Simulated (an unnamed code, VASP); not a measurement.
# Si55C36O46 (amorphous SiO2 against SiC(0001), +8 O): VASP beside the unnamed code, part 2 of 2

Wanted: the spread between two codes on one cell, functional and k mesh. Of the first pair: The structure shown is the start of the unnamed-code relaxation below; VASP solves that cell, so the two are compared at the walk's first step.

VASP 6.6.1 and the unnamed code.

So far. Step 3 (VASP: single point, PBE, start cell, pair 1): The run ends at a pressure of 0.42 GPa, with forces up to 2.2 eV/Å.

## Step 4: Side by side

Known differences besides the potentials themselves: the cutoff is 420 eV in the unnamed code and 520 eV in VASP (PREC = Accurate, projectors in real space). Total energies have different zeros and are not compared.

Forces on 10 of the 137 atoms, those with the largest forces and the largest differences (eV/Å; atoms numbered as in POSCAR):

| atom | unnamed code x, y, z | VASP x, y, z |
| --- | --- | --- |
| Si7 | 0.035, -0.446, -1.023 | 0.031, -0.420, -0.957 |
| Si13 | -0.033, -0.037, 2.244 | -0.032, -0.037, 2.234 |
| Si28 | 0.504, 0.218, -0.979 | 0.477, 0.203, -0.896 |
| Si41 | 0.347, 0.584, 1.041 | 0.333, 0.634, 1.050 |
| Si53 | -0.025, 0.526, 0.963 | -0.015, 0.571, 0.951 |
| C67 | 0.000, 0.163, -0.329 | 0.030, 0.111, -0.492 |
| C69 | 0.190, -0.377, -1.052 | 0.192, -0.349, -1.047 |
| C70 | 0.189, 0.159, -0.630 | 0.223, 0.113, -0.790 |
| O110 | 0.033, 0.082, 0.112 | 0.043, 0.050, -0.079 |
| O118 | -0.204, 0.055, -1.266 | -0.140, 0.052, -1.139 |

The forces differ by 33 meV/Å r.m.s., which is 9.8 % of the r.m.s. force of 0.341 eV/Å (both taken over all components).

## Step 5: unnamed code: relaxation, PBE

This run makes the geometry at which the two programs are then compared. The cell compared in this pair holds 1720.65 Å³, against 1710.72 Å³ for the pair before.

The structure compared here is the end of the unnamed-code relaxation.

This is the run of step 2 again, met here at its other cell.

## Step 6: VASP: single point, PBE, cell relaxed in part, pair 2

The same cell, functional, mesh and smearing now go to VASP, with its own data sets.

Contents of INCAR:

```
SYSTEM = Si55C36O46
PREC = Accurate
ENCUT = 600
EDIFF = 1E-06
NELM = 120
ISMEAR = -1
SIGMA = 0.025
LREAL = Auto
ALGO = Normal
GGA = PE
NBANDS = 415
LORBIT = 11
LWAVE = .FALSE.
LCHARG = .FALSE.
ISIF = 2
LASPH = .TRUE.
GGA_COMPAT = .FALSE.
```

Contents of POSCAR:

```
Si55C36O46
1.0
    9.2700000000      0.0000000000      0.0000000000
    0.0000000000     10.7040700000      0.0000000000
    0.0000000000      0.0000000000     17.3406050000
Si C O
55 36 46
Direct
    0.9901900000      0.9946000000      0.0418700000
    0.0046700000      0.0022800000      0.3346300000
    0.9984400000      0.1650100000      0.1882500000
    0.1577500000      0.2514200000      0.0441800000
    0.1697500000      0.2503900000      0.3305000000
    0.1673700000      0.4191400000      0.1954300000
    0.9992100000      0.4978900000      0.0466600000
    0.9955800000      0.4992900000      0.3436500000
    0.9976700000      0.6654200000      0.1948800000
    0.1668400000      0.7425100000      0.0501800000
    0.1697400000      0.7511000000      0.3453000000
    0.1630700000      0.9132600000      0.1934600000
    0.3303300000      0.9974600000      0.0675500000
    0.3349700000      0.9976900000      0.3372900000
    0.3316600000      0.1673600000      0.1881400000
    0.4966900000      0.2536200000      0.0449600000
    0.5013300000      0.2488700000      0.3294400000
    0.4979700000      0.4180700000      0.1942300000
    0.3309000000      0.5019200000      0.0562000000
    0.3391600000      0.4936000000      0.3523600000
    0.3338500000      0.6659800000      0.2021300000
    0.4943900000      0.7464000000      0.0507100000
    0.5061700000      0.7543600000      0.3503800000
    0.5017800000      0.9147200000      0.1951900000
    0.6680700000      0.9955700000      0.0434700000
    0.6671000000      0.0048100000      0.3373600000
    0.6673800000      0.1664500000      0.1859000000
    0.8377200000      0.2510800000      0.0387600000
    0.8366300000      0.2424800000      0.3445300000
    0.8326500000      0.4145300000      0.1910500000
[... 101 atom lines left out ...]
    0.1864200000      0.7271900000      0.9564500000
    0.9079400000      0.7565900000      0.6932800000
    0.0680100000      0.5818200000      0.6154200000
    0.8280000000      0.7540300000      0.9560600000
    0.1348000000      0.3625100000      0.8318700000
    0.3507300000      0.5172100000      0.9570300000
```

Contents of KPOINTS:

```
Automatic mesh
0
Gamma
1 1 1
0 0 0
```

PAW data sets: Si, C and O (PBE family, release 64).

Launch:

```bash
> export OMP_NUM_THREADS=3
> mpirun -np 1 vasp_gam
```

Numbers of over 12 decimals in the logs are rounded to 6 here.

What it wrote:

```text
[... set-up lines as in an earlier step ...]
 entering main loop
       N       E                     dE             d eps       ncg     rms          rms(c)
DAV:   1     0.541328796793E+04    0.54133E+04   -0.38806E+05   830   0.167E+03
DAV:   2    -0.591650506715E+03   -0.60049E+04   -0.57289E+04  1029   0.354E+02
DAV:   3    -0.113167628667E+04   -0.54003E+03   -0.53305E+03  1004   0.107E+02
DAV:   4    -0.114688044422E+04   -0.15204E+02   -0.15118E+02   980   0.195E+01
[...]
DAV:  34    -0.102087046138E+04   -0.50127E-05   -0.11399E-05   644   0.323E-03    0.305E-02
DAV:  35    -0.102087045614E+04    0.52342E-05   -0.92003E-06   596   0.264E-03    0.263E-03
DAV:  36    -0.102087045646E+04   -0.32052E-06   -0.52181E-07   516   0.980E-04
   1 F= -.10208705E+04 E0= -.10208372E+04  d E =-.665076E-01
```

From OUTCAR (step 6):

```text
  FREE ENERGIE OF THE ION-ELECTRON SYSTEM (eV)
  ---------------------------------------------------
  free  energy   TOTEN  =     -1020.8704564624 eV

  energy  without entropy=    -1020.8039488875  energy(sigma->0) =    -1020.83720267

[... 1 further part left out ...]
```

The run ends at a pressure of 0.30 GPa, with forces up to 0.16 eV/Å.

## Step 7: Differences

What differs besides the data sets and the points named for the pairs above, as far as they apply: the cutoff is 420 eV in the unnamed code and 600 eV in VASP (PREC = Accurate, projectors in real space). Total energies have different zeros and are not compared.

The two programs side by side:

```
              quantity  unnamed  VASP  difference
        pressure (GPa)    0.38   0.30       +0.08
gap on the k mesh (eV)   0.070  0.069       0.000
```

Forces on 7 of the 137 atoms, those with the largest forces and the largest differences (eV/Å; atoms numbered as in POSCAR):

```
atom         unnamed x, y, z            VASP x, y, z
 Si4   -0.002, -0.006, 0.009    0.021, -0.023, 0.110
Si40   -0.002, 0.002, -0.004    -0.021, 0.010, 0.115
 C58    0.011, 0.000, -0.001  -0.014, -0.039, -0.103
 C67    0.003, -0.008, 0.001   0.027, -0.065, -0.106
 C76     0.005, 0.011, 0.008   -0.070, 0.010, -0.148
O110     0.002, 0.011, 0.035   0.011, -0.012, -0.147
O118  -0.006, -0.003, -0.004    0.074, -0.008, 0.136
```

The forces differ by 30 meV/Å r.m.s., where the r.m.s. force is 0.007 eV/Å in the unnamed code and 0.031 eV/Å in VASP: the atoms lie near their places of rest in the unnamed code, so a percentage would say little (all taken over all components). A gap on the mesh is an upper bound, since the band edges may lie between its points.

## Step 8: Results

```yaml
r_m_s_force_difference_single_point_pbe_start_cell_pair_1: 9.8 % of the r.m.s. force
r_m_s_force_difference_single_point_pbe_cell_relaxed_in_part_pair_2: 30 meV/Å
```

What this shows: The r.m.s. force difference is 9.8 % of the r.m.s. force (single point, PBE, start cell, pair 1), beyond the 3 % picked in this series as the mark of a large difference. What causes the difference of the single point, PBE, start cell, pair 1 pair stays open here. What causes the difference of the single point, PBE, cell relaxed in part, pair 2 pair stays open here. How closely two codes agree says nothing of how well the functional describes the real material.

[Lines on the potential files, build, host, timing and source positions are cut from VASP's logs without a mark.]

[Logs are printed without paths, hosts, clocks, repeated set-up lines and the standing remarks that a program may print on its own settings, such as how far it seeks lower states.]

[Hosts, paths, dates, database ids (printed as entryN), source tags and the programs' standing remarks are cut or masked in the printed files.]

[VASP runs that did not converge can be left out without a line of their own.]
